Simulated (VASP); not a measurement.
# Tc with revTPSS + D3(BJ): from relaxation to properties, part 2 of 3

Aim: relax Tc, then compute properties on the relaxed cell. Left out of this account: 1 further run (core levels: core levels are not valid at this level). The start is a computed cell from the Materials Project.

VASP 6.6.1; revTPSS with D3(BJ); plane waves and PAW (Tc_pv).

Still holding for the runs below: The k-mesh is coarse for a metal.

So far. Step 2 (Relaxing cell and atoms (revTPSS + D3(BJ))): It ends with forces that vanish by symmetry and a pressure of 0.01 GPa. Step 3 (Second relaxation): It ends with forces that vanish by symmetry and a pressure of 0.02 GPa. The volume moved by under 0.01 %: the run met its threshold at the first step. The relaxed cell has a = 2.706, c = 8.612 Å (conventional setting).

## (4) Density, ELF and potential (revTPSS + D3(BJ))

The relaxed cell gets a fresh self-consistent run, on a basis set for its own volume, to fix the density and to check the remaining stress.

Contents of INCAR:

```
SYSTEM = Tc
PREC = Accurate
ENCUT = 400
EDIFF = 1E-06
NELM = 100
ISMEAR = 1
SIGMA = 0.2
LREAL = .FALSE.
ALGO = Normal
METAGGA = RTPSS
IVDW = 12
VDW_S6 = 1
VDW_S8 = 1.4023
VDW_A1 = 0.4426
VDW_A2 = 4.4723
LASPH = .TRUE.
NBANDS = 32
LORBIT = 11
LWAVE = .FALSE.
LCHARG = .TRUE.
ISIF = 2
LELF = .TRUE.
LVHAR = .TRUE.
```

Contents of POSCAR:

```
Tc
1.0
    2.7063187087      0.0000000000      0.0000000000
   -1.3531593543      2.3437407525      0.0000000000
    0.0000000000      0.0000000000      8.6119836440
Tc
4
Direct
    0.6666666667      0.3333333333      0.7500000000
    0.0000000000      0.0000000000      0.5000000000
    0.3333333333      0.6666666667      0.2500000000
    0.0000000000      0.0000000000      0.0000000000
```

Contents of KPOINTS:

```
Automatic mesh
0
Gamma
9 9 3
0 0 0
```

The projector-augmented-wave data sets are Tc_pv (PBE family, release 64).

Command:

```console
$ mpirun -np 2 vasp_std
```

Output:

```text
[banner, memory and clock lines left out]
running    2 mpi-ranks, on    1 nodes
 distrk:  each k-point on    2 cores,    1 groups
 distr:  one band on    1 cores,    2 groups

 POSCAR found type information on POSCAR Tc
 POSCAR found :  1 types and       4 ions
 [... a notice as in an earlier step ...]

 LDA part: xc-table for (None), standard interpolation
 POSCAR, INCAR and KPOINTS ok, starting setup
 FFT: planning ... GRIDC
 FFT: planning ... GRID_SOFT
 FFT: planning ... GRID
 WAVECAR not read
 entering main loop
       N       E                     dE             d eps       ncg     rms          rms(c)
DAV:   1     0.928685896880E+03    0.92869E+03   -0.37185E+04  1672   0.207E+03
DAV:   2     0.157889734051E+03   -0.77080E+03   -0.75264E+03  1808   0.620E+02
DAV:   3     0.114987803861E+03   -0.42902E+02   -0.41953E+02  2112   0.172E+02
DAV:   4     0.113862933439E+03   -0.11249E+01   -0.11094E+01  1856   0.308E+01
DAV:   5     0.113816388823E+03   -0.46545E-01   -0.44931E-01  2240   0.485E+00    0.328E+01
DAV:   6     0.829935992730E+01   -0.10552E+03   -0.16002E+02  1536   0.110E+02    0.184E+01
DAV:   7     0.895323777908E+01    0.65388E+00   -0.15835E+01  1784   0.261E+01    0.103E+01
DAV:   8     0.920713286284E+01    0.25390E+00   -0.32112E+00  1920   0.143E+01    0.321E+00
DAV:   9     0.932316798434E+01    0.11604E+00   -0.67806E-01  1912   0.681E+00    0.686E-01
DAV:  10     0.931032241364E+01   -0.12846E-01   -0.25252E-02  1544   0.136E+00    0.449E-01
DAV:  11     0.931057014230E+01    0.24773E-03   -0.38063E-03  1968   0.418E-01    0.158E-01
DAV:  12     0.931059014288E+01    0.20001E-04   -0.60458E-04  1864   0.234E-01    0.261E-02
DAV:  13     0.931060417941E+01    0.14037E-04   -0.17892E-05  1656   0.331E-02    0.158E-02
DAV:  14     0.931060905101E+01    0.48716E-05   -0.10397E-05  1768   0.233E-02    0.337E-03
DAV:  15     0.931060969539E+01    0.64438E-06   -0.30629E-07   848   0.595E-03
   1 F= 0.59463173E+01 E0= 0.59463634E+01  d E =-.138147E-03
```

The job ended after 1.7 min (2 MPI ranks of AMD EPYC 7R43, shared host; peak memory 0.22 GiB; 3.4 min of CPU time).

OUTCAR, selected parts (step 4):

```text
 Found     24 irreducible k-points:

   NELECT =      52.0000    total number of electrons

 E-fermi :  13.5944

 Edisp (eV)   -3.36429

  Total       0.00935     0.00935     0.00428     0.00000    -0.00000    -0.00000
  in kB       0.27413     0.27413     0.12547     0.00000    -0.00000    -0.00000
  external pressure =        0.22 kB  Pullay stress =        0.00 kB

 POSITION                                       TOTAL-FORCE (eV/Angst)
 -----------------------------------------------------------------------------------
      1.35316      0.78125      6.45899         0.000000     -0.000000     -0.000000
      0.00000      0.00000      4.30599        -0.000000      0.000000      0.000000
     -0.00000      1.56249      2.15300         0.000000      0.000000      0.000000
      0.00000      0.00000      0.00000        -0.000000      0.000000      0.000000
 -----------------------------------------------------------------------------------
    total drift:                                0.000000     -0.000000      0.000000

  FREE ENERGIE OF THE ION-ELECTRON SYSTEM (eV)
  ---------------------------------------------------
  free  energy   TOTEN  =         5.9463173376 eV

  energy  without entropy=        5.9464554846  energy(sigma->0) =        5.94636339

[... 17 parts as in an earlier step ...]
```

This step gave:

| Quantity | Value |
| --- | --- |
| SCF cycles | 15 |

Valence electrons inside each PAW sphere by angular momentum. Sphere charges, by row:

```tsv
atom	s (e)	p (e)	d (e)	tot (e)
Tc1	0.504	6.527	5.142	12.17
Tc2	0.499	6.525	5.174	12.2
Tc3	0.504	6.527	5.142	12.17
Tc4	0.499	6.525	5.174	12.2
```

ELF in the ac plane at fractional y = 0.000, with atoms of Tc within 0.2 Å of it. It is the smooth field of the valence electrons, not physical close to the nuclei.

Ten even steps from '_' (0.01) to '@' (0.57), each cell a mean:
```
::==%%@@**====++====**@@%%==
%%%%%%**====++**++====**%%%%
++++++==++++++++++++++==++++
******++++====--====++++****
##**++======++++++======++**
**++======**######**======++
****++====++******++====++**
******++==============++****
++++++++++++======++++++++++
####**++====++**++====++**##
**##@@%%++====++====++%%@@##
____**@@##====++====##@@**__
::==%%@@**====++====**@@%%==
%%%%%%**====++**++====**%%%%
++++++==++++++++++++++==++++
******++++====--====++++****
##**++======++++++======++**
**++======**######**======++
****++====++******++====++**
******++==============++****
++++++++++++======++++++++++
####**++====++**++====++**##
**##@@%%++====++====++%%@@##
____**@@##====++====##@@**__
```
Columns run along a (2.7 Å), rows up along c (8.6 Å). Atoms in or near the plane, at fractional coordinates: Tc at (0.00, 0.50), Tc at (0.00, 0.00).

Valence density in the ac plane at fractional y = 0.000, with atoms of Tc within 0.2 Å of it. It is the smooth field of the valence electrons, not physical close to the nuclei.

Ten even steps from '0' (0.3 e/Å³) to '9' (5.7 e/Å³), each cell a mean:
```
99841000001489
54310000000134
00000000000000
00000000000000
00000011100000
00000122210000
00000111110000
00000000000000
00000000000000
22100000000012
87631000001367
99962000002699
99841000001489
54310000000134
00000000000000
00000000000000
00000011100000
00000122210000
00000111110000
00000000000000
00000000000000
22100000000012
87631000001367
99962000002699
```
Columns run along a (2.7 Å), rows up along c (8.6 Å). Atoms in or near the plane, at fractional coordinates: Tc at (0.00, 0.50), Tc at (0.00, 0.00).

Electrostatic potential energy in the ac plane at fractional y = 0.000, with atoms of Tc within 0.2 Å of it. With pseudopotentials it is smooth inside the atoms' cores, unlike the true potential.

Ten even steps from '_' (-63 eV) to '@' (0 eV), each cell a mean:
```
______::==##@@@@@@##==::____
::::--++##@@@@@@@@@@##++--::
####%%%%@@@@@@@@@@@@@@%%%%##
@@@@@@@@@@@@%%%%%%@@@@@@@@@@
@@@@@@@@%%##******##%%@@@@@@
@@@@@@%%##++======++##%%@@@@
@@@@@@@@##**++++++**##@@@@@@
@@@@@@@@@@%%######%%@@@@@@@@
%%@@@@@@@@@@@@@@@@@@@@@@@@@@
====++##%%@@@@@@@@@@%%##++==
__....--++%%@@@@@@%%++--....
______..==##@@@@@@##==..____
______::==##@@@@@@##==::____
::::--++##@@@@@@@@@@##++--::
####%%%%@@@@@@@@@@@@@@%%%%##
@@@@@@@@@@@@%%%%%%@@@@@@@@@@
@@@@@@@@%%##******##%%@@@@@@
@@@@@@%%##++======++##%%@@@@
@@@@@@@@##**++++++**##@@@@@@
@@@@@@@@@@%%######%%@@@@@@@@
%%@@@@@@@@@@@@@@@@@@@@@@@@@@
====++##%%@@@@@@@@@@%%##++==
__....--++%%@@@@@@%%++--....
______..==##@@@@@@##==..____
```
Columns run along a (2.7 Å; values clipped at the 3rd and 97th percentile), rows up along c (8.6 Å). Atoms in or near the plane, at fractional coordinates: Tc at (0.00, 0.50), Tc at (0.00, 0.00).

In this run the pressure is 0.02 GPa, small enough to go on.

## (5) Band structure (revTPSS + D3(BJ))

Levels along the symmetry lines show where the bands peak and cross; KPOINTS_OPT computes them in the converged potential.

Edit INCAR of step 4 so:

```diff
@@ -16,8 +16,6 @@
 LASPH = .TRUE.
-NBANDS = 32
+NBANDS = 40
 LORBIT = 11
 LWAVE = .FALSE.
-LCHARG = .TRUE.
-ISIF = 2
-LELF = .TRUE.
-LVHAR = .TRUE.
+LCHARG = .FALSE.
+KPAR = 2
```

POSCAR is that of step 4.

KPOINTS is that of step 4.

Contents of KPOINTS_OPT:

```
Line mode
16
Line-mode
Reciprocal
  0.00000000   0.00000000   0.00000000 GAMMA
  0.50000000   0.00000000   0.00000000 M

  0.50000000   0.00000000   0.00000000 M
  0.33333333   0.33333333   0.00000000 K

  0.33333333   0.33333333   0.00000000 K
  0.00000000   0.00000000   0.00000000 GAMMA

  0.00000000   0.00000000   0.00000000 GAMMA
  0.00000000   0.00000000   0.50000000 A

  0.00000000   0.00000000   0.50000000 A
  0.50000000   0.00000000   0.50000000 L

  0.50000000   0.00000000   0.50000000 L
  0.33333333   0.33333333   0.50000000 H

  0.33333333   0.33333333   0.50000000 H
  0.00000000   0.00000000   0.50000000 A

  0.50000000   0.00000000   0.50000000 L
  0.50000000   0.00000000   0.00000000 M

  0.33333333   0.33333333   0.00000000 K
  0.33333333   0.33333333   0.50000000 H
```

Command:

```console
$ mpirun -np 2 vasp_std
```

Output:

```text
[... set-up lines as in an earlier step ...]
 entering main loop
       N       E                     dE             d eps       ncg     rms          rms(c)
DAV:   1     0.920492923834E+03    0.92049E+03   -0.35711E+04  2008   0.166E+03
DAV:   2     0.154708349039E+03   -0.76578E+03   -0.73349E+03  2184   0.529E+02
DAV:   3     0.114468722210E+03   -0.40240E+02   -0.39493E+02  2328   0.148E+02
DAV:   4     0.113831290267E+03   -0.63743E+00   -0.63680E+00  2320   0.221E+01
DAV:   5     0.113815664287E+03   -0.15626E-01   -0.15624E-01  2432   0.329E+00    0.328E+01
DAV:   6     0.824467377022E+01   -0.10557E+03   -0.15383E+02  1920   0.878E+01    0.182E+01
DAV:   7     0.902476275241E+01    0.78009E+00   -0.94130E+00  2216   0.204E+01    0.954E+00
DAV:   8     0.924660647958E+01    0.22184E+00   -0.16777E+00  2184   0.967E+00    0.256E+00
DAV:   9     0.931685341895E+01    0.70247E-01   -0.30352E-01  2216   0.451E+00    0.649E-01
DAV:  10     0.930999383997E+01   -0.68596E-02   -0.14737E-02  2216   0.963E-01    0.479E-01
DAV:  11     0.931058260899E+01    0.58877E-03   -0.24212E-03  2200   0.323E-01    0.155E-01
DAV:  12     0.931058338667E+01    0.77767E-06   -0.34481E-04  2248   0.151E-01    0.258E-02
DAV:  13     0.931060692799E+01    0.23541E-04   -0.18250E-05  2200   0.281E-02    0.801E-03
DAV:  14     0.931060903255E+01    0.21046E-05   -0.27497E-06  1992   0.106E-02    0.259E-03
DAV:  15     0.931060966509E+01    0.63254E-06   -0.91833E-08  1256   0.261E-03
   1 F= 0.59463173E+01 E0= 0.59463633E+01  d E =-.138107E-03
 Start KPOINTS_OPT (optional k-point list driver)
k-point batch [1-24\144]
       N       E                     dE             ncg
DAV:   1     0.867225833382E+04   -0.23144E+05     2048
DAV:   2    -0.711605972729E+04   -0.15788E+05     2064
DAV:   3    -0.757516689097E+04   -0.45911E+03     2192
DAV:   4    -0.757898790065E+04   -0.38210E+01     2208
DAV:   5    -0.757904508784E+04   -0.57187E-01     2216
DAV:   6    -0.757904654292E+04   -0.14551E-02     2224
DAV:   7    -0.757904659145E+04   -0.48533E-04     2208
DAV:   8    -0.757904659309E+04   -0.16380E-05     1576
DAV:   9    -0.757904659326E+04   -0.16900E-06     1416
[...]
k-point batch [121-144\144]
       N       E                     dE             ncg
DAV:   1     0.814248491844E+04   -0.44754E+05     2152
DAV:   2    -0.717401181531E+04   -0.15316E+05     2048
DAV:   3    -0.763826061778E+04   -0.46425E+03     2232
DAV:   4    -0.764174672594E+04   -0.34861E+01     2088
DAV:   5    -0.764179274887E+04   -0.46023E-01     2280
DAV:   6    -0.764179380531E+04   -0.10564E-02     2136
DAV:   7    -0.764179383591E+04   -0.30600E-04     2264
DAV:   8    -0.764179383670E+04   -0.79347E-06     1400
```

Wall time 6 min (2 MPI ranks); peak memory 0.34 GiB; 12 min of CPU time.

Parts of OUTCAR (step 5):

```text
   k-points           NKPTS =     24   k-points in BZ     NKDIM =     24   number of bands    NBANDS=     40

   NELECT =      52.0000    total number of electrons

 E-fermi :  13.5945

 k-point     1 :       0.0000    0.0000    0.0000
  band No.  band energies     occupation
    ...
     23      11.9609      2.00000
     24      12.1725      2.00000
     25      12.1725      2.00000
     26      12.2659      2.00000
     27      12.2659      2.00000
     28      13.7864     -0.04083
     29      13.7864     -0.04083
     30      14.5616     -0.00000
     31      14.5616     -0.00000
     32      15.2798     -0.00000
    ...

 Edisp (eV)   -3.36429

  Total       0.00877     0.00877     0.00373     0.00000     0.00000     0.00000
  in kB       0.25711     0.25711     0.10946     0.00000     0.00000     0.00000
  external pressure =        0.21 kB  Pullay stress =        0.00 kB

 POSITION                                       TOTAL-FORCE (eV/Angst)
 -----------------------------------------------------------------------------------
      1.35316      0.78125      6.45899         0.000000     -0.000000     -0.000000
      0.00000      0.00000      4.30599        -0.000000      0.000000      0.000000
     -0.00000      1.56249      2.15300        -0.000000      0.000000      0.000000
      0.00000      0.00000      0.00000        -0.000000      0.000000      0.000000
 -----------------------------------------------------------------------------------
    total drift:                                0.000000     -0.000000      0.000000

  FREE ENERGIE OF THE ION-ELECTRON SYSTEM (eV)
  ---------------------------------------------------
  free  energy   TOTEN  =         5.9463173073 eV

  energy  without entropy=        5.9464554143  energy(sigma->0) =        5.94636334

[... 9 parts as in an earlier step ...]

[... 7 further parts left out ...]
```

Spin-orbit coupling is off here; it would split degenerate levels.

Numbers from this step:

```
bands    : 40
pressure : 0.02079 GPa
```

Electronic bands along the path, in eV, zero at the Fermi level; # counts the bands kept:

```tsv
point	#11	#12	#13	#14	#15	#16	#17	#18
Γ	-1.63	-1.42	-1.42	-1.33	-1.33	0.19	0.19	0.97
0.53 of the way	-1.48	-1.39	-0.52	-0.51	-0.33	0.56	0.58	0.78
M	-0.68	-0.04	-0.03	2.06	3.01	3.07	3.17	3.23
0.47 of the way	-0.93	-0.69	0.35	0.36	0.76	2.49	2.49	2.68
K	-2.05	-1.98	-0.18	-0.18	1.30	1.30	2.41	2.47
0.53 of the way	-1.67	-1.16	-1.12	-0.63	-0.25	0.84	1.04	1.21
Γ	-1.63	-1.42	-1.42	-1.33	-1.33	0.19	0.19	0.97
0.47 of the way	-1.53	-1.53	-1.45	-1.45	-1.35	0.35	0.35	0.94
A	-1.68	-1.68	-1.68	-1.68	-0.01	-0.01	0.71	0.71
0.53 of the way	-1.29	-1.29	-0.81	-0.81	0.25	0.25	1.08	1.08
L	-0.14	-0.14	0.61	0.61	2.15	2.15	3.06	3.06
0.53 of the way	-1.11	-1.11	-0.27	-0.27	1.52	1.52	2.70	2.70
H	-2.06	-2.06	-0.16	-0.16	0.81	0.81	2.56	2.56
0.47 of the way	-1.52	-1.52	-0.77	-0.77	0.18	0.18	1.39	1.39
A	-1.68	-1.68	-1.68	-1.68	-0.01	-0.01	0.71	0.71
jump to L	-0.14	-0.14	0.61	0.61	2.15	2.15	3.06	3.06
0.53 of the way	-0.92	-0.63	0.98	1.24	2.07	2.97	3.02	3.16
M	-0.68	-0.04	-0.03	2.06	3.01	3.07	3.17	3.23
jump to K	-2.05	-1.98	-0.18	-0.18	1.30	1.30	2.41	2.47
0.53 of the way	-2.08	-2.01	-0.17	-0.17	1.00	1.00	2.47	2.63
H	-2.06	-2.06	-0.16	-0.16	0.81	0.81	2.56	2.56
```

There is no gap at this level.

(Continued in part 3 of 3.)

[Lines on the potential files, build, host, timing and source positions are cut from VASP's logs without a mark.]

[Logs are printed without paths, hosts, clocks, repeated set-up lines and the standing remarks that a program may print on its own settings, such as how far it seeks lower states.]

[Hosts, paths, dates, database ids (printed as entryN), source tags and the programs' standing remarks are cut or masked in the printed files.]

[A measured line is paired with the nearest computed mode of its activity, which favours agreement.]

[In band tables of VASP the shares of atoms and orbitals are scaled to a sum of 1 inside the atoms' spheres.]
